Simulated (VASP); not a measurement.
Input:

```xyz
2
Lattice="0.0000 3.1666 3.1666 3.1666 0.0000 3.1666 3.1666 3.1666 0.0000" Properties=species:S:1:pos:R:3 pbc="T T T"
Mg     0.0000     0.0000     0.0000
Te     1.5833     1.5833     1.5833
```

Method: G0W0 on PBE orbitals, VASP's PBE PAW potentials (set 64) (plane waves; VASP 6.6.1). Numerical set-up: PREC = Normal, 500 eV cut-off, 4×4×4 Γ-centred mesh, Gaussian smearing of 0.010 eV, potentials Mg_sv_GW Te_GW.

The mesh is coarse and the basis finite, so the quasiparticle values are not converged.

NBANDS = 160, ENCUTGW = 200 eV, NOMEGA = 64. The PBE levels (eV) that the step starts from are:

```json
[
 {"state": "k1 (0.00, 0.00, 0.00), band 5", "KS energy": "-7.88", "filling": "2"},
 {"state": "k1 (0.00, 0.00, 0.00), band 6", "KS energy": "2.51", "filling": "2"},
 {"state": "k1 (0.00, 0.00, 0.00), band 7", "KS energy": "2.51", "filling": "2"},
 {"state": "k1 (0.00, 0.00, 0.00), band 8", "KS energy": "2.51", "filling": "2"},
 {"state": "k1 (0.00, 0.00, 0.00), band 9", "KS energy": "5.20", "filling": "0"},
 {"state": "k1 (0.00, 0.00, 0.00), band 10", "KS energy": "8.05", "filling": "0"},
 {"state": "k1 (0.00, 0.00, 0.00), band 11", "KS energy": "8.05", "filling": "0"},
 {"state": "k1 (0.00, 0.00, 0.00), band 12", "KS energy": "8.05", "filling": "0"},
 {"state": "k6 (-0.25, 0.25, 0.00), band 5", "KS energy": "-7.22", "filling": "2"},
 {"state": "k6 (-0.25, 0.25, 0.00), band 6", "KS energy": "-0.24", "filling": "2"},
 {"state": "k6 (-0.25, 0.25, 0.00), band 7", "KS energy": "0.82", "filling": "2"},
 {"state": "k6 (-0.25, 0.25, 0.00), band 8", "KS energy": "2.03", "filling": "2"},
 {"state": "k6 (-0.25, 0.25, 0.00), band 9", "KS energy": "6.92", "filling": "0"},
 {"state": "k6 (-0.25, 0.25, 0.00), band 10", "KS energy": "8.41", "filling": "0"},
 {"state": "k6 (-0.25, 0.25, 0.00), band 11", "KS energy": "8.80", "filling": "0"},
 {"state": "k6 (-0.25, 0.25, 0.00), band 12", "KS energy": "9.06", "filling": "0"},
 {"state": "k7 (0.50, 0.50, 0.00), band 5", "KS energy": "-6.97", "filling": "2"},
 {"state": "k7 (0.50, 0.50, 0.00), band 6", "KS energy": "-0.73", "filling": "2"},
 {"state": "k7 (0.50, 0.50, 0.00), band 7", "KS energy": "1.23", "filling": "2"},
 {"state": "k7 (0.50, 0.50, 0.00), band 8", "KS energy": "1.23", "filling": "2"},
 {"state": "k7 (0.50, 0.50, 0.00), band 9", "KS energy": "5.25", "filling": "0"},
 {"state": "k7 (0.50, 0.50, 0.00), band 10", "KS energy": "6.06", "filling": "0"},
 {"state": "k7 (0.50, 0.50, 0.00), band 11", "KS energy": "12.47", "filling": "0"},
 {"state": "k7 (0.50, 0.50, 0.00), band 12", "KS energy": "12.47", "filling": "0"}
]
```

### Question
Give the quasiparticle energies and renormalisation factors Z.

### Answer

```tsv
state	QP energy (eV)	Z
k1 (0.00, 0.00, 0.00), band 5	-8.94	0.72
k1 (0.00, 0.00, 0.00), band 6	1.57	0.77
k1 (0.00, 0.00, 0.00), band 7	1.57	0.77
k1 (0.00, 0.00, 0.00), band 8	1.57	0.77
k1 (0.00, 0.00, 0.00), band 9	5.66	0.79
k1 (0.00, 0.00, 0.00), band 10	8.52	0.78
k1 (0.00, 0.00, 0.00), band 11	8.52	0.78
k1 (0.00, 0.00, 0.00), band 12	8.52	0.78
k6 (-0.25, 0.25, 0.00), band 5	-8.18	0.72
k6 (-0.25, 0.25, 0.00), band 6	-1.34	0.75
k6 (-0.25, 0.25, 0.00), band 7	-0.22	0.76
k6 (-0.25, 0.25, 0.00), band 8	1.06	0.77
k6 (-0.25, 0.25, 0.00), band 9	7.33	0.78
k6 (-0.25, 0.25, 0.00), band 10	8.76	0.78
k6 (-0.25, 0.25, 0.00), band 11	9.23	0.78
k6 (-0.25, 0.25, 0.00), band 12	9.50	0.77
k7 (0.50, 0.50, 0.00), band 5	-7.89	0.73
k7 (0.50, 0.50, 0.00), band 6	-1.87	0.75
k7 (0.50, 0.50, 0.00), band 7	0.19	0.76
k7 (0.50, 0.50, 0.00), band 8	0.19	0.76
k7 (0.50, 0.50, 0.00), band 9	5.43	0.80
k7 (0.50, 0.50, 0.00), band 10	6.39	0.79
k7 (0.50, 0.50, 0.00), band 11	12.95	0.76
k7 (0.50, 0.50, 0.00), band 12	12.95	0.76
```
On the mesh the gap opens from 2.69 to 3.87 eV.

The compound is MgTe in the zinc blende structure, whereas wurtzite is the usual form. This cell is one point of a volume scan, at 0.96 of the reference volume. The k-mesh is coarse (spacing up to 0.43 per Å, 2π included), so the numbers may not be converged in it.
